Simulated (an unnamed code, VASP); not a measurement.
# Cross-check of Ru4Se (Se/Ru(0001)) between VASP and the unnamed code

One calculation is typed for both programs; each brings its own data sets. How far apart do they land? Of the first pair: The structure shown is the start of the unnamed-code relaxation below; VASP solves that cell, so the two are compared at the walk's first step.

Method: plane waves, with VASP 6.6.1 beside it; PBE, in the unnamed code.

## Step 1: Starting point

The cell holds 5 atoms: 4 Ru and 1 Se. Its edges and angles: a = 2.700 Å, b = 2.700 Å, c = 26.634 Å, α = 90.0°, β = 90.0°, γ = 60.0°. Vacuum lies along c.

## Step 2: unnamed code: relaxation, PBE

The unnamed code runs on its default PAW (the set named soft_2) files.

The two programs are compared at the cell with which this relaxation starts, whose forces are those of its first step.

The input, input.yaml:

```yaml
crystal:
  lattice:
    - [2.7, 0.0, 0.0]
    - [1.35, 2.3382685902, 0.0]
    - [0.0, 0.0, 26.6344171137]
  atoms:
    - { symbol: Ru, position: [0.6666666667, 0.6666666667, 0.3379086526] }
    - { symbol: Ru, position: [0.0, 0.0, 0.4181957485] }
    - { symbol: Ru, position: [0.6666666667, 0.6666666667, 0.4992108029] }
    - { symbol: Ru, position: [0.0, 0.0, 0.5774974233] }
    - { symbol: Se, position: [0.3333333333, 0.3333333333, 0.6620913474] }
kpoints:
  mp_grid: { grid: [12, 12, 1] }
hamiltonian:
  xc: pbe
scf:
  occupations: { method: fermi_dirac, width: 0.1 }
  convergence: { dr2_threshold: 1.0e-08 }
efield:
  axis: 3
  dipole_correction: true
  ramp_position: 0.97
  ramp_width: 0.06
relax:
  f_tol: 0.02
  max_steps: 60
  constraints: [{ sites: [0, 1] }]
output:
  write_potential: true
  write_density: true
  volumetric_format: npy
```

The run is started by

```console
$ dft run input.yaml --threads 4 --pin off --max-ram 16384MiB --backend cpu --events-out ev --progress --plain --runs-dir out
```

Numbers of over 12 decimals in the logs are rounded to 6 here.

The log of the run:

```text
Engine: dft, aarch64-unknown-linux-gnu
Pseudopotentials: kind: paw
Pseudopotential: Ru, paw, valence charge 16, recommended cutoff 420 eV (normal), Ru.paw
Pseudopotential: Se, paw, valence charge 16, recommended cutoff 420 eV (normal), Se.paw
Functional definition: PBE
  parameter kappa = 0.804
  parameter beta = 0.066725
  exchange = pbe_x(kappa = kappa, mu = beta*pi^2/3)
  correlation = pbe_c(beta = beta)
Crystal: 5 atoms, lattice volume = 168.152 Å³
Basis set: ecut = 420 eV, 3335 PW (Γ), exchange–correlation on 40×40×360 points (8 copies of the dense FFT grid, shifted against one another)
Bands: 48, of which v1, the nominal top of the filled ones, is band 40 counted from 1 (39 counted from 0)
Symmetry: 6 space group operations
Space group: P3m1 (ITA 156), of the structure as read, at distance tolerance 5.5e-5 Å
k-points: 19 of 144 (time reversal used)
Non-local potential: Ru, projectors of the file, l = 0: 3, l = 1: 2, l = 2: 2, l = 3: 1
Non-local potential: Se, projectors of the file, l = 0: 2, l = 1: 2, l = 2: 3, l = 3: 1
PAW form: soft (Blöchl's): semilocal exchange-correlation on the pseudo side does not see the compensation charge
PAW one-centre angular grid: Ru, 590 points (default); XC on 64 Gauss nodes
PAW one-centre angular grid: Se, 590 points (default); XC on 64 Gauss nodes
Initial density: superposition of atomic densities (neutral atoms: chi_scale 0, normalization atom), corrected by the library's trained network
Initial wavefunctions: pseudopotential atomic-orbital guess
Functional: x = pbe(κ = 0.804, μ = 0.219515), c = pbe(β = 0.066725)
SCF iter   1: F=—  HF=-28982.315508 eV  |F-HF|=—  |Δ(HF+E_count)|=         —  Δρ=2.62e-2  dr2=2.73e1  ethr=1.77e-3  p=0.075 e·Å  D=8.02e-2 V/Å  ΔV_dip=-2.14 eV  dr2_dipole=1.14e1  V_vac-E_F(+/−)=2.89/5.03 eV  ⟨swp⟩=8.6  Hψ=3990  notcnv=0
efield: sawtooth ramp at fractional position 0.9700 (set: `efield.ramp_position`, or a place that a band, a saddle search or an elastic batch's reference lends), width 0.0600; the density the first Hamiltonian is built on has a dipole p = 0.075 e·Å; the dipole correction subtracts the counter field D = 8.02e-2 V/Å, which shifts the + side's vacuum level by -2.14 eV against the − side's; the planar-averaged density in the ramp window peaks in size at 1.6e-5 e/Å³
preconditioner: auto → LDOS  [metal: Δε(μ)=0.028 eV  Ē_g=5.715 eV  σ=0.100 eV  W_gap=0.07  n_scr=20 (ndim 8)  ℏωp=17.7 eV  f_vac=0.544  D(μ)=4.73/eV (n_scr^D=18)  β→1.0]
SCF iter   2: F=—  HF=-28981.959399 eV  |F-HF|=—  |Δ(HF+E_count)|=   3.56e-1  Δρ=5.95e-3  dr2=1.24e-1  ethr=1.77e-3  p=0.039 e·Å  D=4.15e-2 V/Å  ΔV_dip=-1.11 eV  dr2_dipole=4.63e-3  V_vac-E_F(+/−)=3.81/4.91 eV  ⟨swp⟩=2.2  Hψ=1163  notcnv=0
SCF iter   3: F=—  HF=-28981.960173 eV  |F-HF|=—  |Δ(HF+E_count)|=   7.74e-4  Δρ=2.66e-3  dr2=2.41e-2  ethr=1.55e-4  p=0.041 e·Å  D=4.42e-2 V/Å  ΔV_dip=-1.18 eV  dr2_dipole=4.01e-4  V_vac-E_F(+/−)=3.85/5.03 eV  ⟨swp⟩=2.1  Hψ=1483  notcnv=0
SCF iter   4: F=—  HF=-28981.956839 eV  |F-HF|=—  |Δ(HF+E_count)|=   3.33e-3  Δρ=5.49e-4  dr2=1.36e-3  ethr=3.02e-5  p=0.041 e·Å  D=4.46e-2 V/Å  ΔV_dip=-1.19 eV  dr2_dipole=1.78e-5  V_vac-E_F(+/−)=3.82/5.00 eV  ⟨swp⟩=2.1  Hψ=1325  notcnv=0
SCF iter   5: F=—  HF=-28981.956606 eV  |F-HF|=—  |Δ(HF+E_count)|=   2.33e-4  Δρ=1.31e-4  dr2=4.17e-5  ethr=1.70e-6  p=0.041 e·Å  D=4.46e-2 V/Å  ΔV_dip=-1.19 eV  dr2_dipole=4.78e-8  V_vac-E_F(+/−)=3.82/5.01 eV  ⟨swp⟩=2.8  Hψ=1538  notcnv=0
SCF iter   6: F=—  HF=-28981.956652 eV  |F-HF|=—  |Δ(HF+E_count)|=   4.58e-5  Δρ=3.34e-5  dr2=3.43e-6  ethr=5.21e-8  p=0.042 e·Å  D=4.49e-2 V/Å  ΔV_dip=-1.20 eV  dr2_dipole=7.86e-9  V_vac-E_F(+/−)=3.82/5.02 eV  ⟨swp⟩=2.1  Hψ=1426  notcnv=0
SCF iter   7: F=—  HF=-28981.956658 eV  |F-HF|=—  |Δ(HF+E_count)|=   5.57e-6  Δρ=1.21e-5  dr2=5.70e-7  ethr=4.29e-9  p=0.042 e·Å  D=4.50e-2 V/Å  ΔV_dip=-1.20 eV  dr2_dipole=3.27e-8  V_vac-E_F(+/−)=3.82/5.02 eV  ⟨swp⟩=2.5  Hψ=1572  notcnv=0
SCF iter   8: F=—  HF=-28981.956658 eV  |F-HF|=—  |Δ(HF+E_count)|=   1.71e-7  Δρ=8.20e-6  dr2=3.17e-7  ethr=7.12e-10  p=0.042 e·Å  D=4.51e-2 V/Å  ΔV_dip=-1.20 eV  dr2_dipole=3.13e-8  V_vac-E_F(+/−)=3.82/5.02 eV  ⟨swp⟩=3.0  Hψ=1650  notcnv=0
SCF iter   9: F=—  HF=-28981.956658 eV  |F-HF|=—  |Δ(HF+E_count)|=   1.02e-7  Δρ=2.56e-6  dr2=1.58e-8  ethr=3.96e-10  p=0.042 e·Å  D=4.51e-2 V/Å  ΔV_dip=-1.20 eV  dr2_dipole=2.92e-10  V_vac-E_F(+/−)=3.82/5.02 eV  ⟨swp⟩=2.4  Hψ=1414  notcnv=0
SCF iter  10: F=-28981.956658 eV  HF=-28981.956658 eV  |F-HF|=3.52e-8  |Δ(HF+E_count)|=   1.11e-7  Δρ=8.26e-7  dr2=1.08e-9  ethr=1.25e-11  p=0.042 e·Å  D=4.51e-2 V/Å  ΔV_dip=-1.20 eV  dr2_dipole=4.16e-11  V_vac-E_F(+/−)=3.82/5.02 eV  ⟨swp⟩=10.5  Hψ=6577  notcnv=0
SCF 1 converged in 10 iterations: F = -28981.956658 eV  dr2 = 1.08e-9
[...]
SCF iter   7: F=-28982.012440 eV  HF=-28982.012440 eV  |F-HF|=8.58e-8  |Δ(HF+E_count)|=   1.62e-7  Δρ=2.28e-6  dr2=9.15e-9  ethr=1.25e-11  p=0.046 e·Å  D=4.93e-2 V/Å  ΔV_dip=-1.31 eV  dr2_dipole=6.00e-10  V_vac-E_F(+/−)=3.74/5.05 eV  ⟨swp⟩=9.6  Hψ=7888  notcnv=0
SCF 4 converged in 7 iterations: F = -28982.012440 eV  dr2 = 9.15e-9
relax step   4: F+E_penalty+E_count = -28982.01244045 eV  Δ(F+E_penalty+E_count) = -2.820e-3 eV  max|allowed force component| = 2.220e-2 eV/Å  Δτ_max = 0.0414 Å  (7 SCF iters, accepted)
SCF iter   1: F=—  HF=-28982.012457 eV  |F-HF|=—  |Δ(HF+E_count)|=         —  Δρ=8.22e-5  dr2=4.45e-5  ethr=3.00e-7  p=0.046 e·Å  D=4.93e-2 V/Å  ΔV_dip=-1.31 eV  dr2_dipole=9.05e-6  V_vac-E_F(+/−)=3.74/5.05 eV  ⟨swp⟩=2.2  Hψ=1645  notcnv=0
efield: sawtooth ramp at fractional position 0.9700 (set: `efield.ramp_position`, or a place that a band, a saddle search or an elastic batch's reference lends), width 0.0600; the density the first Hamiltonian is built on has a dipole p = 0.046 e·Å; the dipole correction subtracts the counter field D = 4.93e-2 V/Å, which shifts the + side's vacuum level by -1.31 eV against the − side's; the planar-averaged density in the ramp window peaks in size at 9.1e-6 e/Å³
preconditioner: auto → LDOS  [metal: Δε(μ)=0.077 eV  Ē_g=5.743 eV  σ=0.100 eV  W_gap=0.19  n_scr=20 (ndim 8)  ℏωp=17.7 eV  f_vac=0.549  D(μ)=4.61/eV (n_scr^D=18)  β→1.0]
SCF iter   2: F=—  HF=-28982.012464 eV  |F-HF|=—  |Δ(HF+E_count)|=   6.25e-6  Δρ=3.56e-5  dr2=3.65e-6  ethr=5.57e-8  p=0.046 e·Å  D=4.93e-2 V/Å  ΔV_dip=-1.31 eV  dr2_dipole=2.97e-7  V_vac-E_F(+/−)=3.74/5.05 eV  ⟨swp⟩=2.0  Hψ=1376  notcnv=0
SCF iter   3: F=—  HF=-28982.012465 eV  |F-HF|=—  |Δ(HF+E_count)|=   1.22e-6  Δρ=2.28e-5  dr2=2.25e-6  ethr=4.56e-9  p=0.046 e·Å  D=4.93e-2 V/Å  ΔV_dip=-1.31 eV  dr2_dipole=1.95e-8  V_vac-E_F(+/−)=3.74/5.05 eV  ⟨swp⟩=3.1  Hψ=1870  notcnv=0
SCF iter   4: F=—  HF=-28982.012464 eV  |F-HF|=—  |Δ(HF+E_count)|=   5.02e-7  Δρ=3.24e-6  dr2=2.09e-8  ethr=2.82e-9  p=0.046 e·Å  D=4.93e-2 V/Å  ΔV_dip=-1.31 eV  dr2_dipole=5.27e-9  V_vac-E_F(+/−)=3.74/5.05 eV  ⟨swp⟩=2.4  Hψ=1295  notcnv=0
SCF iter   5: F=-28982.012464 eV  HF=-28982.012464 eV  |F-HF|=1.13e-8  |Δ(HF+E_count)|=   3.44e-8  Δρ=8.99e-7  dr2=3.05e-9  ethr=1.25e-11  p=0.046 e·Å  D=4.93e-2 V/Å  ΔV_dip=-1.31 eV  dr2_dipole=4.16e-10  V_vac-E_F(+/−)=3.74/5.05 eV  ⟨swp⟩=10.8  Hψ=7004  notcnv=0
SCF 5 converged in 5 iterations: F = -28982.012464 eV  dr2 = 3.05e-9
relax step   5: F+E_penalty+E_count = -28982.01246446 eV  Δ(F+E_penalty+E_count) = -2.401e-5 eV  max|allowed force component| = 1.090e-3 eV/Å  Δτ_max = 0.0019 Å  (5 SCF iters, accepted)
NSCF: frozen V_eff on 19 k-points
the band table was solved once a step of the walk had ended and its energy, with any forces and stress, was formed, with the checks that follow a solve (3960 applications of the Hamiltonian). They found nothing against the state; the energy, forces and stress were not computed again (output.eigenvalues in the input reference)
WARN: The input density's exchange-correlation potential varies sharply where the density is thin. Do not read a vacuum level from v_tot or v_xc, or from such a field of the output density. On a cell that repeats whose density bears no net charge and no dipole along the vacuum's axis use v_es (v_loc + v_h of the components); under efield.dipole_correction with no amplitude use v_es + v_field, which holds any external [...]
SCF converged after 5 iterations
Free energy (F): -28982.012464 eV
Harris-Foulkes:  -28982.012464 eV  (|F-HF|=1.13e-8)
Internal energy: -28981.858796 eV  (E = F + TS)
E sigma→0 (E₀):  -28981.935630 eV
Entropy (-TS):   -0.153668 eV (-30.734 meV/atom)
Fermi energy:    6.609025 eV
Dipole field:    D = 0.049250 V/Å  (p = 0.045766 e·Å, saw-weighted, corrected)
Work function:   Φ+ = 3.7406 eV   Φ− = 5.0523 eV
Levels:          The Fermi level and band energies are counted from a zero that moves with the ramp; work functions are not
--- Per-component energies (eV) ---
  E_band       = -1721.001432
  E_kinetic    = 2179.418328
  E_local      = -155309.052621  (includes V_loc(G=0)·N_el)
  E_nonlocal   = 780.684927
  E_hartree    = 76177.304632
  E_xc         = -867.114613
  E_vxc        = -1056.011352  (∫ρ·V_xc dr)
  E_paw        = -15756.059761  (= ΣΔE_a)
  E_vpaw       = -670.793131  (= ΣTr[D̂ρ^β])
  E_aug_tail   = -0.001382  (compensation charges beyond the density's cutoff)
  E_efield     = 0.001127  (sawtooth field / dipole correction)
  E_vefield    = 0.148116  (∫n·V_field dr)
  E_ewald      = 63812.960566
  E_smearing   = -0.153668  (= −TS)
  E_closure    = -0.000000  (closes the sum)
  Σ components = -28982.012464   (vs F -28982.012464, Δ=0.00e0)
--- Forces (eV/Å), atoms counted from 1 ---
  atom   1  Ru     0.00000000     0.00000000     0.59014363
  atom   2  Ru    -0.00000000     0.00000000    -0.58921698
  atom   3  Ru    -0.00000000    -0.00000000    -0.00109022
  atom   4  Ru     0.00000000     0.00000000    -0.00030054
  atom   5  Se     0.00000000     0.00000000     0.00046292
  max |Σ_I F_I| component: 1.18e-6 eV/Å
--- Band table (eV; the first three rows and the last of 19) ---
  k-point 0: bands = [... 36 lower, 4.6415, 5.3192, 5.7135, 5.7135, 6.5296, 6.5296, 7.2906, 7.2906, ... 4 higher]
  k-point 1: bands = [... 36 lower, 4.8013, 5.0454, 5.5744, 5.6197, 6.2661, 6.4597, 6.6716, 7.2820, ... 4 higher]
  k-point 2: bands = [... 36 lower, 4.9408, 5.1051, 5.2114, 5.6622, 5.8116, 6.3512, 6.7257, 7.2409, ... 4 higher]
  k-point 18: bands = [... 36 lower, 4.6327, 5.3767, 5.6923, 6.9034, 7.1579, 7.2302, 7.6761, 7.7448, ... 4 higher]
--- Relaxed structure (5 steps of the walk, 5 accepted, 0 SCFs on fresh bases) ---
  F+E_penalty+E_count = -28982.01246446 eV   max|allowed force component| = 1.090e-3 eV/Å
  atoms:
    - { symbol: Ru, position: [0.666667, 0.666667, 0.337909] }
    - { symbol: Ru, position: [-1.850371707762447e-17, -1.850371707762447e-17, 0.4181957485] }
    - { symbol: Ru, position: [0.666667, 0.666667, 0.498811] }
    - { symbol: Ru, position: [-1.6594247644113407e-17, -1.8503717077624474e-17, 0.580113] }
    - { symbol: Se, position: [0.333333, 0.333333, 0.658023] }
```

Run time: 21 s. Hardware: 4 threads of Arm Neoverse V1, shared host; peak memory 0.53 GiB.

## Step 3: VASP: single point, PBE, start cell, pair 1

The same cell, functional, mesh and smearing now go to VASP, with its own data sets.

Lines of VASP's logs that name or quote its potential files are left out.

The input, INCAR:

```
SYSTEM = Ru4Se
PREC = Accurate
ENCUT = 400
EDIFF = 1E-06
NELM = 120
ISMEAR = -1
SIGMA = 0.1
LREAL = .FALSE.
ALGO = Normal
GGA = PE
NBANDS = 38
LASPH = .TRUE.
LORBIT = 11
LWAVE = .FALSE.
LCHARG = .FALSE.
ISIF = 2
LDIPOL = .TRUE.
IDIPOL = 3
DIPOL = 0.5 0.5 0.499
LVHAR = .TRUE.
GGA_COMPAT = .FALSE.
NELMDL = -8
KPAR = 4
```

The input, POSCAR:

```
Ru4Se
1.0
    2.7000000000      0.0000000000      0.0000000000
    1.3500000000      2.3382685902      0.0000000000
    0.0000000000      0.0000000000     26.6344171137
Ru Se
4 1
Direct
    0.6666666374      0.6666667251      0.3379086526
    0.9999999708      0.0000000585      0.4181957485
    0.6666666374      0.6666667251      0.4992108122
    0.9999999708      0.0000000585      0.5774974138
    0.3333333041      0.3333333918      0.6620913431
```

The input, KPOINTS:

```
Automatic mesh
0
Gamma
12 12 1
0 0 0
```

The projector-augmented-wave data sets are Ru_pv and Se (PBE family, release 64).

The run is started by

```console
$ mpirun -np 4 vasp_std
```

The log of the run:

```text
[banner, memory and clock lines left out]
running    4 mpi-ranks, on    1 nodes
 distrk:  each k-point on    1 cores,    4 groups
 distr:  one band on    1 cores,    1 groups

 POSCAR found type information on POSCAR RuSe
 POSCAR found :  2 types and       5 ions
 LDA part: xc-table for (Slater+PW92), standard interpolation
 POSCAR, INCAR and KPOINTS ok, starting setup
 FFT: planning ... GRIDC
 FFT: planning ... GRID_SOFT
 FFT: planning ... GRID
 WAVECAR not read
 entering main loop
       N       E                     dE             d eps       ncg     rms          rms(c)
DAV:   1     0.489633142620E+03    0.48963E+03   -0.34945E+04  1956   0.126E+03
DAV:   2    -0.225282119847E+02   -0.51216E+03   -0.49121E+03  1596   0.389E+02
DAV:   3    -0.407220453806E+02   -0.18194E+02   -0.17214E+02  1726   0.672E+01
DAV:   4    -0.413958257381E+02   -0.67378E+00   -0.66373E+00  1730   0.106E+01
DAV:   5    -0.414252861473E+02   -0.29460E-01   -0.29442E-01  2034   0.202E+00
DAV:   6    -0.414260231126E+02   -0.73697E-03   -0.73689E-03  1820   0.303E-01
DAV:   7    -0.414260497620E+02   -0.26649E-04   -0.26649E-04  2064   0.488E-02
DAV:   8    -0.414260505498E+02   -0.78778E-06   -0.78785E-06  1430   0.735E-03    0.244E+01
DAV:   9    -0.468351164564E+02   -0.54091E+01   -0.39372E+01  1902   0.389E+01    0.229E+01
DAV:  10    -0.838376775063E+02   -0.37003E+02   -0.38393E+02  2284   0.790E+01    0.490E+01
DAV:  11    -0.592048741875E+02    0.24633E+02   -0.50265E+01  1674   0.269E+01    0.279E+01
DAV:  12    -0.390353352800E+02    0.20170E+02   -0.95039E+01  1936   0.365E+01    0.746E+00
DAV:  13    -0.390256695619E+02    0.96657E-02   -0.13834E+01  1670   0.159E+01    0.635E+00
DAV:  14    -0.386451698936E+02    0.38050E+00   -0.12508E+00  1716   0.809E+00    0.420E+00
[...]
DAV:  28    -0.385516898484E+02   -0.45230E-04   -0.29227E-06  1030   0.654E-03    0.910E-03
DAV:  29    -0.385517052574E+02   -0.15409E-04   -0.36953E-06  1116   0.117E-02    0.271E-03
DAV:  30    -0.385517142366E+02   -0.89791E-05   -0.16527E-06   980   0.422E-03    0.145E-03
DAV:  31    -0.385517171455E+02   -0.29089E-05   -0.26536E-07   888   0.338E-03    0.128E-03
DAV:  32    -0.385517225877E+02   -0.54422E-05   -0.33733E-07   936   0.291E-03    0.539E-04
DAV:  33    -0.385517257063E+02   -0.31187E-05   -0.14127E-07   860   0.941E-04    0.504E-04
DAV:  34    -0.385517275876E+02   -0.18812E-05   -0.10380E-07   854   0.859E-04    0.394E-04
DAV:  35    -0.385517283888E+02   -0.80123E-06   -0.45219E-08   818   0.541E-04
   1 F= -.38551728E+02 E0= -.38472273E+02  d E =-.158910E+00
```

OUTCAR, selected parts (step 3):

```text
ion  position               nearest neighbor table
   1  0.667  0.667  0.338-   2 2.65   2 2.65   2 2.65
   2  1.000  0.000  0.418-   1 2.65   1 2.65   1 2.65   3 2.66   3 2.66   3 2.66
   3  0.667  0.667  0.499-   4 2.60   4 2.60   4 2.60   2 2.66   2 2.66   2 2.66
   4  1.000  0.000  0.577-   3 2.60   3 2.60   3 2.60   5 2.74   5 2.74   5 2.74
   5  0.333  0.333  0.662-   4 2.74   4 2.74   4 2.74

  LATTYP: Found a hexagonal cell.
 ALAT       =     2.7000000000
 C/A-ratio  =     9.8645989311

 Subroutine GETGRP returns: Found  6 space group operations
 (whereof  6 operations were pure point group operations)

The static configuration has the point symmetry C_3v.

 Found     19 irreducible k-points:

   k-points           NKPTS =     19   k-points in BZ     NKDIM =     19   number of bands    NBANDS=     38

   dimension x,y,z NGX =    18 NGY =   18 NGZ =  180
   dimension x,y,z NGXF=    36 NGYF=   36 NGZF=  360

   ENCUT  =  400.0 eV  29.40 Ry    5.42 a.u.   4.40  4.40 43.43*2*pi/ulx,y,z

   NELECT =      62.0000    total number of electrons

 k-points in reciprocal lattice and weights: Automatic mesh
   0.00000000  0.00000000  0.00000000       0.007
   0.08333333 -0.00000000  0.00000000       0.042
   0.16666667 -0.00000000  0.00000000       0.042
   0.25000000 -0.00000000  0.00000000       0.042
   0.33333333 -0.00000000  0.00000000       0.042
   0.41666667 -0.00000000  0.00000000       0.042
   0.50000000 -0.00000000  0.00000000       0.021
   0.16666667  0.08333333  0.00000000       0.042
   0.25000000  0.08333333  0.00000000       0.083
[...]
-0.41666667  0.25000000  0.00000000       0.083
  -0.33333333  0.33333333  0.00000000       0.014

 dipolmoment           0.000000      0.000000     -0.041792 electrons x Angstroem

 average (electrostatic) potential at core
       1 -77.2504       2 -77.7263       3 -77.7025       4 -77.4694       5 -57.2616

 E-fermi :   2.4564

 k-point     1 :       0.0000    0.0000    0.0000
  band No.  band energies     occupation
    ...
     29       1.2264      1.99999
     30       1.5623      1.99974
     31       1.5623      1.99974
     32       2.4788      0.88866
     33       2.4788      0.88866
     34       3.1557      0.00184
     35       3.2658      0.00061
     36       3.2658      0.00061
     37       3.5817      0.00003
     38       3.5817      0.00003

 k-point     2 :       0.0833   -0.0000    0.0000
  band No.  band energies     occupation
    ...
     29       0.9593      2.00000
     30       1.4285      1.99993
     31       1.4865      1.99988
     32       2.1608      1.90113
     33       2.4128      1.21491
     34       2.5848      0.43374
     35       3.2624      0.00063
     36       3.5740      0.00003
     37       3.6376      0.00001
     38       4.6818      0.00000

 k-point     3 :       0.1667   -0.0000    0.0000
  band No.  band energies     occupation
    ...
     29       0.9916      2.00000
     30       1.0936      2.00000
     31       1.5692      1.99972
     32       1.6911      1.99905
     33       2.3090      1.62723
     34       2.6818      0.19010
     35       3.2315      0.00086
     36       3.6076      0.00002
     37       3.7534      0.00000
     38       4.2599      0.00000

  Total        4.8511872      4.8511872     -1.6886406      0.0000000      0.0000000     -0.0000000
  in kB       46.2229075     46.2229075    -16.0896446      0.0000000      0.0000000     -0.0000000
  external PRESSURE =      25.4520568 kB  Pullay stress =       0.0000000 kB

  energy-cutoff  :      400.00
  volume of cell :      168.15
      direct lattice vectors                 reciprocal lattice vectors
     2.700000000  0.000000000  0.000000000     0.370370370 -0.213833433  0.000000000
     1.350000000  2.338268590  0.000000000     0.000000000  0.427666866  0.000000000
     0.000000000  0.000000000 26.634417114     0.000000000  0.000000000  0.037545406

 POSITION                                       TOTAL-FORCE (eV/Angst)
 -----------------------------------------------------------------------------------
      2.70000      1.55885      9.00000         0.000000      0.000000      0.532337
      2.70000      0.00000     11.13840         0.000000      0.000000     -0.582807
      2.70000      1.55885     13.29619        -0.000000      0.000000     -0.264621
      2.70000      0.00000     15.38131        -0.000000     -0.000000      0.732216
      1.35000      0.77942     17.63442         0.000000     -0.000000     -0.417125
 -----------------------------------------------------------------------------------
    total drift:                               -0.000000     -0.000535     -0.001761

  FREE ENERGIE OF THE ION-ELECTRON SYSTEM (eV)
  ---------------------------------------------------
  free  energy   TOTEN  =       -38.5517283888 eV

  energy  without entropy=      -38.3928183466  energy(sigma->0) =      -38.47227337

 vacuum level on the upper side and lower side of the slab         6.280         7.478

 total charge
# of ion       s       p       d       tot
------------------------------------------
    1        0.388   6.216   5.942  12.545
    2        0.404   6.314   5.933  12.651
    3        0.409   6.324   5.960  12.693
    4        0.370   6.272   6.043  12.686
    5        1.532   2.161   0.108   3.801
--------------------------------------------------
tot          3.103  27.286  23.987  54.376

[... 3 further parts left out ...]
```

This run has no spin polarisation, so a moment on Ru, if there is one, isn't seen.

(Part 1 of 2 ends here.)

[Lines on the potential files, build, host, timing and source positions are cut from VASP's logs without a mark.]

[Logs are printed without paths, hosts, clocks, repeated set-up lines and the standing remarks that a program may print on its own settings, such as how far it seeks lower states.]

[Hosts, paths, dates, database ids (printed as entryN), source tags and the programs' standing remarks are cut or masked in the printed files.]

[VASP runs that did not converge can be left out without a line of their own.]
